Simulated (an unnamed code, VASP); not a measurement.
# Be3BiSb (antiperovskite type (invented)) in two plane-wave programs, part 2 of 2

One calculation is typed for both programs; each brings its own data sets. How far apart do they land? The cell is generated by rule, not measured, and may not be a known phase. The cell is taken from a series of runs on this material, whose earlier steps may have relaxed, scaled, displaced or heated it; both programs get it as it stands.

VASP 6.6.1 and the unnamed code.

So far: The starting structure; VASP: relaxation of cell and atoms, PBE.

### 3. The unnamed code: relaxation of cell and atoms, PBE

Level of this step: the unnamed code beside VASP: Kohn-Sham DFT, plane waves, PBE (unnamed code).

The unnamed code runs on its default PAW (the set named soft_2) files.

The same cell, functional, mesh and smearing now go to the unnamed code, which takes its cutoff from its data sets.

Contents of input.yaml:

```yaml
crystal:
  lattice:
    - [4.7147571482, 0.0, 0.0]
    - [0.0, 4.7147571482, 0.0]
    - [0.0, 0.0, 4.7147571482]
  atoms:
    - { symbol: Bi, position: [0.0, 0.0, 0.0] }
    - { symbol: Sb, position: [0.5, 0.5, 0.5] }
    - { symbol: Be, position: [0.5, 0.5, 0.0] }
    - { symbol: Be, position: [0.5, 0.0, 0.5] }
    - { symbol: Be, position: [0.0, 0.5, 0.5] }
kpoints:
  mp_grid: { grid: [8, 8, 8] }
hamiltonian:
  xc: pbe
scf:
  occupations: { method: gaussian, width: 0.1 }
output:
  forces: true
  stress: true
  eigenvalues: true
  write_density: true
  write_potential: true
  elf: true
  volumetric_format: npy
relax:
  adjacent_minimum: "off"
  f_tol: 0.005
  max_steps: 80
  cell: { stress_tol: 0.05 }
```

Command:

```
dft run input.yaml --threads 4 --pin off --max-ram 9216MiB --backend cpu --events-out ev --progress --plain --runs-dir out
```

Numbers of over 12 decimals in the logs are rounded to 6 here.

Log:

```text
Engine: dft, aarch64-unknown-linux-gnu
Pseudopotentials: kind: paw
Pseudopotential: Bi, paw, valence charge 15, recommended cutoff 420 eV (normal), Bi.paw
Pseudopotential: Sb, paw, valence charge 15, recommended cutoff 420 eV (normal), Sb.paw
Pseudopotential: Be, paw, valence charge 2, recommended cutoff 420 eV (normal), Be.paw
Functional definition: PBE
  parameter kappa = 0.804
  parameter beta = 0.066725
  exchange = pbe_x(kappa = kappa, mu = beta*pi^2/3)
  correlation = pbe_c(beta = beta)
Crystal: 5 atoms, lattice volume = 104.804 Å³
Basis set: ecut = 420 eV, 2103 PW (Γ), exchange–correlation on 64×64×64 points (8 copies of the dense FFT grid, shifted against one another)
Bands: 23, of which v1, the nominal top of the filled ones, is band 18 counted from 1 (17 counted from 0)
Symmetry: 48 space group operations
Space group: Pm-3m (ITA 221), of the structure as read, at distance tolerance 4.7e-5 Å
k-points: 35 of 512
Non-local potential: Bi, projectors of the file, l = 0: 2, l = 1: 2, l = 2: 2, l = 3: 2
Non-local potential: Sb, projectors of the file, l = 0: 2, l = 1: 2, l = 2: 2, l = 3: 2
Non-local potential: Be, projectors of the file, l = 0: 2, l = 1: 2, l = 2: 1
PAW form: soft (Blöchl's): semilocal exchange-correlation on the pseudo side does not see the compensation charge
PAW one-centre angular grid: Bi, 590 points (default); XC on 64 Gauss nodes
PAW one-centre angular grid: Sb, 590 points (default); XC on 64 Gauss nodes
PAW one-centre angular grid: Be, 110 points (default); XC on 64 Gauss nodes
Initial density: superposition of atomic densities (neutral atoms: chi_scale 0, normalization atom), corrected by the library's trained network
Initial wavefunctions: pseudopotential atomic-orbital guess
Functional: x = pbe(κ = 0.804, μ = 0.219515), c = pbe(β = 0.066725)
SCF iter   1: F=—  HF=-19154.092129 eV  |F-HF|=—  |Δ(HF+E_count)|=         —  Δρ=2.79e-3  dr2=1.66e-2  ethr=1.77e-3  ⟨swp⟩=7.5  Hψ=4283  notcnv=0
preconditioner: auto → Kerker (q_TF=auto, 2.283 Å⁻¹)  [metal: Δε(μ)=0.026 eV  Ē_g=6.877 eV  σ=0.100 eV  W_gap=0.14  n_scr=18 (ndim 8)  ℏωp=14.5 eV  f_vac=0.000  D(μ)=4.53/eV (n_scr^D=32)]
SCF iter   2: F=—  HF=-19154.088436 eV  |F-HF|=—  |Δ(HF+E_count)|=   3.69e-3  Δρ=1.69e-3  dr2=5.93e-3  ethr=4.61e-5  ⟨swp⟩=2.1  Hψ=1334  notcnv=0
SCF iter   3: F=—  HF=-19154.087108 eV  |F-HF|=—  |Δ(HF+E_count)|=   1.33e-3  Δρ=5.88e-4  dr2=4.54e-4  ethr=1.65e-5  ⟨swp⟩=2.0  Hψ=1045  notcnv=0
SCF iter   4: F=—  HF=-19154.086947 eV  |F-HF|=—  |Δ(HF+E_count)|=   1.60e-4  Δρ=2.48e-4  dr2=4.27e-5  ethr=1.26e-6  ⟨swp⟩=2.6  Hψ=1342  notcnv=0
SCF iter   5: F=—  HF=-19154.087266 eV  |F-HF|=—  |Δ(HF+E_count)|=   3.19e-4  Δρ=5.76e-5  dr2=2.69e-6  ethr=1.19e-7  ⟨swp⟩=2.0  Hψ=1419  notcnv=0
SCF iter   6: F=—  HF=-19154.087266 eV  |F-HF|=—  |Δ(HF+E_count)|=   5.67e-7  Δρ=2.73e-5  dr2=6.83e-7  ethr=7.46e-9  ⟨swp⟩=2.1  Hψ=1308  notcnv=0
SCF iter   7: F=-19154.087265 eV  HF=-19154.087265 eV  |F-HF|=3.76e-8  |Δ(HF+E_count)|=   2.85e-7  Δρ=6.70e-6  dr2=3.89e-8  ethr=2.78e-10  ⟨swp⟩=9.9  Hψ=6208  notcnv=0
SCF 1 converged in 7 iterations: F = -19154.087265 eV  dr2 = 3.89e-8
  greatest PAW one-centre occupation: 0.996 electrons in one spin orbital (limit 2), on the Sb atom at site 1 (counted from 0), in its partial waves of l = 2
relax step   1: F+E_penalty+E_count = -19154.08726529 eV  Δ(F+E_penalty+E_count) = +0.000e0 eV  max|allowed force component| = 1.440e-29 eV/Å  Δτ_max = 0.0000 Å  P = -0.046 GPa  Ω = 104.804 Å³  (7 SCF iters, dr2 threshold 1.00e-7 eV, accepted)
Initial density: handed on by an earlier stage of this run
Initial wavefunctions: pseudopotential atomic-orbital guess (no wavefunctions were taken with the density)
iter 1 solved again at ethr=1.05e-6 eV; its pass at ethr=3.10e-3 eV (dr2=3.76e-4 eV) is discarded
SCF iter   1: F=—  HF=-19154.086941 eV  |F-HF|=—  |Δ(HF+E_count)|=         —  Δρ=1.08e-5  dr2=7.40e-8  ethr=1.05e-6  ⟨swp⟩=3.0  Hψ=6085  notcnv=0
eigensolver tolerance schedule: the retry pair's looser diagonalisation over-reported the residual by 5080.99 of it (diagonalisation noise at an unbounded share of the residual, at the tolerance the schedule requests for it); recorded, not acted on — ethr = c·dr2/N_el stays at c = 1.0e-1
preconditioner: auto → Kerker (q_TF=auto, 2.283 Å⁻¹)  [metal: Δε(μ)=0.023 eV  Ē_g=6.857 eV  σ=0.100 eV  W_gap=0.13  n_scr=18 (ndim 8)  ℏωp=14.5 eV  f_vac=0.000  D(μ)=4.52/eV (n_scr^D=32)]
SCF iter   2: F=—  HF=-19154.087265 eV  |F-HF|=—  |Δ(HF+E_count)|=   3.25e-4  Δρ=2.70e-6  dr2=5.87e-9  ethr=2.06e-10  ⟨swp⟩=3.6  Hψ=2114  notcnv=0
SCF iter   3: F=—  HF=-19154.087265 eV  |F-HF|=—  |Δ(HF+E_count)|=  9.60e-10  Δρ=1.53e-6  dr2=1.97e-9  ethr=1.63e-11  ⟨swp⟩=1.5  Hψ=954  notcnv=0
SCF iter   4: F=—  HF=-19154.087265 eV  |F-HF|=—  |Δ(HF+E_count)|=  3.49e-10  Δρ=2.28e-7  dr2=5.13e-11  ethr=5.49e-12  ⟨swp⟩=2.4  Hψ=1422  notcnv=0
SCF iter   5: F=-19154.087265 eV  HF=-19154.087265 eV  |F-HF|=0.00e0  |Δ(HF+E_count)|=  1.09e-11  Δρ=7.69e-8  dr2=4.39e-12  ethr=1.00e-12  ⟨swp⟩=7.1  Hψ=4356  notcnv=0
SCF 2 converged in 5 iterations: F = -19154.087265 eV  dr2 = 4.39e-12
relax step   2: F+E_penalty+E_count = -19154.08726531 eV  Δ(F+E_penalty+E_count) = -1.856e-8 eV  max|allowed force component| = 8.106e-29 eV/Å  Δτ_max = 0.0000 Å  P = -0.046 GPa  Ω = 104.804 Å³  stress off target by 4.62e-2 GPa  SCF on the basis re-selected at this cell (its energy is not comparable with the rows above)  (5 SCF iters)
basis re-selected at this cell: Δ(F+E_penalty+E_count) = -1.856e-8 eV, ΔP = -0.000 GPa vs the last step (what re-selecting the basis moved, of the pressure what is left beyond the Pulay correction that the steps carried, after the strain that the cell walked since its last selection, with what the two solves' SCF thresholds leave and, on support functions, any second-order correction that the steps lacked; it is no m [...]
SCF converged after 5 iterations
Free energy (F): -19154.087265 eV
Harris-Foulkes:  -19154.087265 eV  (|F-HF|=0.00e0)
Internal energy: -19154.064654 eV  (E = F + TS)
E sigma→0 (E₀):  -19154.075960 eV
Entropy (-TS):   -0.022611 eV (-4.522 meV/atom)
Fermi energy:    7.620053 eV
--- Per-component energies (eV) ---
  E_band       = -315.453800
  E_kinetic    = 559.293090
  E_local      = -3528.732136  (includes V_loc(G=0)·N_el)
  E_nonlocal   = 938.359358
  E_hartree    = 1399.983609
  E_xc         = -342.577440
  E_vxc        = -294.793192  (∫ρ·V_xc dr)
  E_paw        = -15419.723718  (= ΣΔE_a)
  E_vpaw       = -789.547689  (= ΣTr[D̂ρ^β])
  E_aug_tail   = -0.000449  (compensation charges beyond the density's cutoff)
  E_ewald      = -2760.666967
  E_smearing   = -0.022611  (= −TS)
  E_closure    = 0.000000  (closes the sum)
  Σ components = -19154.087265   (vs F -19154.087265, Δ=0.00e0)
--- Forces (eV/Å), atoms counted from 1 ---
  atom   1  Bi    -0.00000000    -0.00000000     0.00000000
  atom   2  Sb     0.00000000     0.00000000     0.00000000
  atom   3  Be    -0.00000000     0.00000000     0.00000000
  atom   4  Be    -0.00000000     0.00000000    -0.00000000
  atom   5  Be     0.00000000     0.00000000     0.00000000
  max |Σ_I F_I| component: 9.96e-29 eV/Å
--- Stress (GPa, compression-positive) ---
       -0.046223       0.000000      -0.000000
       -0.000000      -0.046223       0.000000
        0.000000       0.000000      -0.046223
  P = ⅓ Tr σ = -0.0462 GPa (-0.462 kbar)
--- Band table (eV; the first three rows and the last of 35) ---
  k-point 0: bands = [... 14 lower, 3.1535, 6.7779, 6.7779, 7.9334, 7.9334, 7.9334, 9.3301, 10.6314, ... 1 higher]
  k-point 1: bands = [... 14 lower, 3.2230, 6.8375, 6.8653, 7.6393, 7.7912, 7.7912, 10.0365, 10.3529, ... 1 higher]
  k-point 2: bands = [... 14 lower, 3.4105, 6.1413, 7.0046, 7.3758, 7.3758, 8.5484, 9.7679, 10.3254, ... 1 higher]
  k-point 34: bands = [... 14 lower, 2.6347, 4.3811, 4.3811, 4.3811, 11.1822, 11.1822, 13.0853, 13.0853, ... 1 higher]
--- Relaxed structure (1 steps of the walk, 1 accepted, 1 SCFs on fresh bases) ---
  F+E_penalty+E_count = -19154.08726531 eV   max|allowed force component| = 8.106e-29 eV/Å   (the final SCF, on the basis selected at the relaxed cell)
  cell:  # Å, volume = 104.8040 Å³
    - [4.7147571482, 0.0, 0.0]
    - [0.0, 4.7147571482, 0.0]
    - [0.0, 0.0, 4.7147571482]
  atoms:
    - { symbol: Bi, position: [0.0, 0.0, 0.0] }
    - { symbol: Sb, position: [0.5, 0.5, 0.5] }
    - { symbol: Be, position: [0.5, 0.5, 0.0] }
    - { symbol: Be, position: [0.5, 0.0, 0.5] }
    - { symbol: Be, position: [0.0, 0.5, 0.5] }
```

Wall time 3 s (4 threads of Arm Neoverse V2, shared host); peak memory 0.46 GiB.

Reading the cycles: dr2 is the Hartree energy of the density residual (eV), the measure of convergence; HF is the Harris–Foulkes estimate of the energy, which meets the free energy F at convergence.

### 4. Comparison

Known differences besides the potentials themselves: the data sets hold 36 valence electrons in the unnamed code (on its default PAW (the set named soft_2) files) and 26 in VASP; the cutoff is 420 eV in the unnamed code and 600 eV in VASP; the unnamed code adds a Pulay correction to the stress that steers its cell, VASP none. Total energies have different zeros and are not compared.

Compared:

```
                                         quantity  unnamed   VASP  difference
                                      volume (Å³)  104.80  105.35     -0.52 %
edge a after relaxation, in the typed setting (Å)   4.715   4.723     -0.17 %
```

### 5. Results

| Quantity | Value |
| --- | --- |
| difference in volume (relaxation of cell and atoms, PBE) | -0.52 % |

The difference in volume is -0.52 % (relaxation of cell and atoms, PBE), within the 1.2 % picked in this series as the mark of a large difference, as far as the stopping tolerances let one tell. The data sets hold unlike numbers of valence electrons (36 in the unnamed code and 26 in VASP), so part of the differences may come from the potentials. Such differences can come from data sets, numerical settings and the points named under the comparisons, not from the functional's error against experiment.

[Lines on the potential files, build, host, timing and source positions are cut from VASP's logs without a mark.]

[Logs are printed without paths, hosts, clocks, repeated set-up lines and the standing remarks that a program may print on its own settings, such as how far it seeks lower states.]

[Hosts, paths, dates, database ids (printed as entryN), source tags and the programs' standing remarks are cut or masked in the printed files.]

[VASP runs that did not converge can be left out without a line of their own.]
